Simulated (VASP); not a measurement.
All values below come from optB88-vdW, VASP's PBE PAW potentials (set 64) (plane waves; VASP).

The input files of a VASP run:

File POSCAR:
```
TiSe2
1.0
  3.5502714379   0.0000000000   0.0000000000
 -1.7751357189   3.0746253267   0.0000000000
  0.0000000000   0.0000000000   6.0253298902
Ti Se
1 2
Cart
  0.0000000000   0.0000000000   0.0000000000
 -0.0000017751   2.0497512427   1.5364591220
  1.7751374941   1.0248740840   4.4888707682
```

### INCAR
```
SYSTEM = TiSe2
PREC = Normal
ENCUT = 400
EDIFF = 1E-5
NELM = 100
ALGO = Fast
LREAL = .FALSE.
LASPH = .TRUE.
ISMEAR = 1
SIGMA = 0.1
GGA = BO
PARAM1 = 0.1833333333
PARAM2 = 0.22
LUSE_VDW = .TRUE.
AGGAC = 0.0
LMAXMIX = 4
LWAVE = .FALSE.
LCHARG = .FALSE.
NELMIN = 4
IBRION = 2
ISIF = 2
NSW = 20
EDIFFG = -0.03
```

File KPOINTS:
```
Automatic mesh
0
Gamma
13 13 7
0 0 0
```

POTCAR, in this order: Ti_sv Se (PBE.64 set). Program: vasp_std.

What VASP printed:

**OSZICAR**
```
       N       E                     dE             d eps       ncg     rms          rms(c)
DAV:   1     0.182161461338E+03    0.18216E+03   -0.10230E+04  4032   0.122E+03
DAV:   2     0.200376939338E+01   -0.18016E+03   -0.17840E+03  4480   0.332E+02
DAV:   3    -0.146938657550E+02   -0.16698E+02   -0.16372E+02  6136   0.948E+01
DAV:   4    -0.151392830497E+02   -0.44542E+00   -0.44523E+00  5064   0.158E+01
DAV:   5    -0.151582489908E+02   -0.18966E-01   -0.18965E-01  6232   0.262E+00    0.123E+01
RMM:   6    -0.133188777670E+02    0.18394E+01   -0.23150E+01  5161   0.377E+01    0.765E+00
RMM:   7    -0.120424742794E+02    0.12764E+01   -0.27379E+00  4809   0.179E+01    0.390E+00
RMM:   8    -0.121209259108E+02   -0.78452E-01   -0.20961E+00  5351   0.105E+01    0.272E+00
RMM:   9    -0.120334125039E+02    0.87513E-01   -0.57955E-01  4987   0.776E+00    0.122E+00
RMM:  10    -0.120227842803E+02    0.10628E-01   -0.17652E-01  5841   0.288E+00    0.249E-01
RMM:  11    -0.120322425343E+02   -0.94583E-02   -0.97959E-02  5884   0.167E+00    0.178E-01
RMM:  12    -0.120364876161E+02   -0.42451E-02   -0.45460E-02  6195   0.109E+00    0.230E-01
RMM:  13    -0.120441524579E+02   -0.76648E-02   -0.58508E-02  5890   0.113E+00    0.702E-01
RMM:  14    -0.120418915011E+02    0.22610E-02   -0.14714E-02  5495   0.862E-01    0.267E-01
RMM:  15    -0.120418021248E+02    0.89376E-04   -0.87291E-03  5525   0.711E-01    0.176E-01
RMM:  16    -0.120420074441E+02   -0.20532E-03   -0.37058E-03  5948   0.363E-01    0.315E-02
RMM:  17    -0.120422353330E+02   -0.22789E-03   -0.24203E-03  5474   0.237E-01    0.337E-02
RMM:  18    -0.120423783293E+02   -0.14300E-03   -0.14626E-03  5302   0.184E-01    0.536E-02
RMM:  19    -0.120424184293E+02   -0.40100E-04   -0.78221E-04  5243   0.204E-01    0.525E-02
RMM:  20    -0.120424734216E+02   -0.54992E-04   -0.64691E-04  4874   0.116E-01    0.229E-02
RMM:  21    -0.120425103706E+02   -0.36949E-04   -0.43542E-04  4762   0.935E-02    0.434E-03
RMM:  22    -0.120425316753E+02   -0.21305E-04   -0.22295E-04  4496   0.744E-02    0.991E-03
RMM:  23    -0.120425450971E+02   -0.13422E-04   -0.15952E-04  4240   0.625E-02    0.568E-03
RMM:  24    -0.120425546022E+02   -0.95051E-05   -0.11858E-04  4094   0.561E-02    0.285E-03
RMM:  25    -0.120425596882E+02   -0.50860E-05   -0.64247E-05  3584   0.463E-02
   1 F= -.12042560E+02 E0= -.12042724E+02  d E =-.120426E+02
       N       E                     dE             d eps       ncg     rms          rms(c)
DAV:   1    -0.120428132887E+02   -0.25869E-03   -0.18894E-02  4696   0.657E-01    0.434E-02
RMM:   2    -0.120428668619E+02   -0.53573E-04   -0.60944E-04  3983   0.163E-01    0.329E-02
RMM:   3    -0.120428668419E+02    0.19966E-07   -0.84000E-05  4271   0.794E-02    0.156E-02
RMM:   4    -0.120428675527E+02   -0.71073E-06   -0.22929E-05  3265   0.322E-02
   2 F= -.12042868E+02 E0= -.12043021E+02  d E =-.307864E-03
```

### OUTCAR
```
------------------------ aborting loop because EDIFF is reached ----------------------------------------
  FORCE on cell =-STRESS in cart. coord.  units (eV):
  Direction    XX          YY          ZZ          XY          YZ          ZX
  --------------------------------------------------------------------------------------
  Total        0.0871992      0.0871992      0.1459846      0.0000000      0.0000000      0.0000000
  in kB        2.1241670      2.1241671      3.5561742      0.0000000      0.0000000      0.0000000
  external PRESSURE =       2.6015028 kB  Pullay stress =       0.0000000 kB
  volume of cell :       65.77
      direct lattice vectors                 reciprocal lattice vectors
     3.550271438  0.000000000  0.000000000     0.281668604  0.162621441  0.000000000
    -1.775135719  3.074625327  0.000000000     0.000000000  0.325242881  0.000000000
     0.000000000  0.000000000  6.025329890     0.000000000  0.000000000  0.165966017
  FREE ENERGIE OF THE ION-ELECTRON SYSTEM (eV)
  ---------------------------------------------------
  free  energy   TOTEN  =       -12.0428675527 eV

  energy  without entropy=      -12.0433287040  energy(sigma->0) =      -12.04302127

 reached required accuracy - stopping structural energy minimisation
```
(Selected blocks of OUTCAR.)

**CONTCAR**
```
TiSe2
   1.00000000000000
     3.5502714379000002    0.0000000000000000    0.0000000000000000
    -1.7751357189000001    3.0746253267000001    0.0000000000000000
     0.0000000000000000    0.0000000000000000    6.0253298902000001
  Ti              Se
     1     2
Direct
     0.0000000000000000    0.0000000000000000    0.0000000000000000
     0.3333330000000032    0.6666669999999968    0.2555213692028407
     0.6666669999999968    0.3333330000000032    0.7444786307971594
```

The compound is TiSe2 in the 1T layered structure. This run relaxes the ions in a fixed cell. Symmetry was kept, so distortions that lower it aren't found.
